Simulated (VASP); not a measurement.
Given:

```
CELL_PARAMETERS angstrom
      0.00000     3.16827     3.16827
      3.16827     0.00000     3.16827
      3.16827     3.16827     0.00000
ATOMIC_POSITIONS crystal
  Ge 0.00000 0.00000 0.00000
  Mg 0.25000 0.25000 0.25000
  Mg 0.75000 0.75000 0.75000
```

Computed with SCAN meta-GGA, VASP's PBE PAW potentials (set 64) (plane waves; VASP 6.6.1). Run with 400 eV cut-off, 7×7×7 Γ-centred mesh, tetrahedra with Blöchl corrections, potentials Ge_d Mg.

### Question
Give the energies of bands 7 to 12 at the high-symmetry points, in eV from the valence-band maximum.

### Answer

| band | Γ | X | U | L | W |
|---|---|---|---|---|---|
| 7 | 0.00 | -4.70 | -4.25 | -5.06 | -3.81 |
| 8 | 0.00 | -2.13 | -3.65 | -0.78 | -3.81 |
| 9 | 0.00 | -2.13 | -1.78 | -0.78 | -2.83 |
| 10 | 1.58 | 0.36 | 1.01 | 1.48 | 3.09 |
| 11 | 3.13 | 0.92 | 3.53 | 3.05 | 4.18 |
| 12 | 3.13 | 8.60 | 6.62 | 3.05 | 4.26 |

The gap is indirect, 0.36 eV, from the valence maximum at Γ to the conduction minimum at X.

The structure comes from a measured Mg2Ge entry (Fm-3m) of the Crystallography Open Database, whose conditions weren't checked. It was relaxed first.
